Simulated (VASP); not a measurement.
Runs of VASP 6.6.1 on TiOs2. It takes space group P4/nmm (No. 129, tetragonal). The conventional cell has a = 3.022 Å, b = 3.022 Å, c = 9.146 Å, α = 90.00°, β = 90.00°, γ = 90.00°. Ti (site symmetry 4mm) has 5 Os at 2.40 to 2.54 Å as nearest neighbours. Os (site symmetry 4mm) has 4 Ti at 2.40 Å and 4 Os at 2.58 Å as nearest neighbours. Around Os (site symmetry 4mm) lie 9 Os at 2.53 to 2.81 Å and 1 Ti at 2.54 Å. The cell was built by a generator and needn't be a form met in nature.

```csv
task,level,potentials or basis,cell,cutoff (eV),smearing,gap on the mesh (eV),pressure (GPa),largest force (eV/Å)
density of states,TPSS,"VASP PAW PBE potentials, release 64 (Ti_sv_GW, Os_sv_GW)",volume scaled by 0.92,550,methfessel-paxton 0.1 eV,none,104.8,(a)
single point,PBE,"VASP PAW PBE potentials, release 64 (Ti_sv, Os)",as given,520,fermi-dirac 0.05 eV,none,64.3,5.74
relaxation of cell and atoms,PBE,"VASP PAW PBE potentials, release 64 (Ti_sv, Os)",relaxed,600,methfessel-paxton 0.2 eV,none,-0.1,0.01
relaxation of the atoms,LDA,"VASP PAW LDA potentials, release 64 (Ti_sv, Os)",atoms relaxed,520,methfessel-paxton 0.2 eV,none,4.9,0.01
```

Alike in all rows: no spin polarisation; k mesh 9 × 9 × 3.

Question: Fill in the values left out.

Answer: (a) 8.25.

Caveats: the PAW data sets were made with another functional, which shifts forces and pressure a little (some runs); the pressure on the cell as given is tens of GPa (some runs); forces of over 1 eV/Å show positions far from the minimum, so gaps and moduli don't describe the material at rest (some runs).

A k mesh can miss the band edges, and the runs leave out spin-orbit coupling on Os.

A gap of «none» marks a metal or a gap under the smearing width.

The runs don't all hold the same shells in valence.

Timing: 4 timed runs behind this (inputs of 6 atoms) took 82 s to 29 min of wall time each, on one MPI rank of AMD EPYC 9R45 (Zen 5). Of these: PBE single point, 82 s; LDA relaxation, 8.7 min; PBE cell relaxation, 29 min. Launch command of the longest: `mpirun -np 1 vasp_std > vasp.out`. Each time covers all that its run computed. The hosts were shared, so the times are rough.
